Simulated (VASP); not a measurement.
Sn3P4, 7 atoms in the cell. The structure is monoclinic, space group C2/m (No. 12). The conventional cell has a = 6.856 Å, b = 3.958 Å, c = 12.421 Å, α = 90.00°, β = 90.26°, γ = 90.00°. Sn (site symmetry 2/m) has 6 P at 2.76 to 2.77 Å as nearest neighbours. Sn (site symmetry m) is surrounded by 6 P at 2.66 to 2.80 Å. P (site symmetry m) is surrounded by 3 Sn at 2.66 Å. Around P (site symmetry m) lie 6 Sn at 2.76 to 2.80 Å. The cell was built by a generator and needn't be a form met in nature.

* Program: VASP 6.6.1
* Task: relaxation of cell and atoms
* Functional: PBE
* Potentials or basis: VASP PAW PBE potentials, release 64 (Sn_d, P)
* Cutoff: 520 eV
* k mesh: 4 × 4 × 2
* Occupations: gaussian, width 0.15 eV
* Spin: no spin polarisation
* Further INCAR settings: PREC = Normal; ALGO = Fast; EDIFF = 0.0001; IBRION = 2; EDIFFG = -0.08; NSW = 24; ISIF = 3

Potentials or basis: VASP PAW PBE potentials, release 64 (Sn_d, P).

Command:

```console
$ cat potpaw_PBE.64/Sn_d/POTCAR potpaw_PBE.64/P/POTCAR > POTCAR
$ mpirun -np 1 vasp_std > vasp.out
```

Hardware: 1 thread of AMD EPYC 9R14 (Zen 4) (shared host).

Problem. How long does it take, and how much memory?

Solution. Wall time 2.7 min on 1 thread of AMD EPYC 9R14 (Zen 4), on a shared host, peak memory 0.21 GiB. Counts: scf iterations 62, k points 14, ion steps 7.
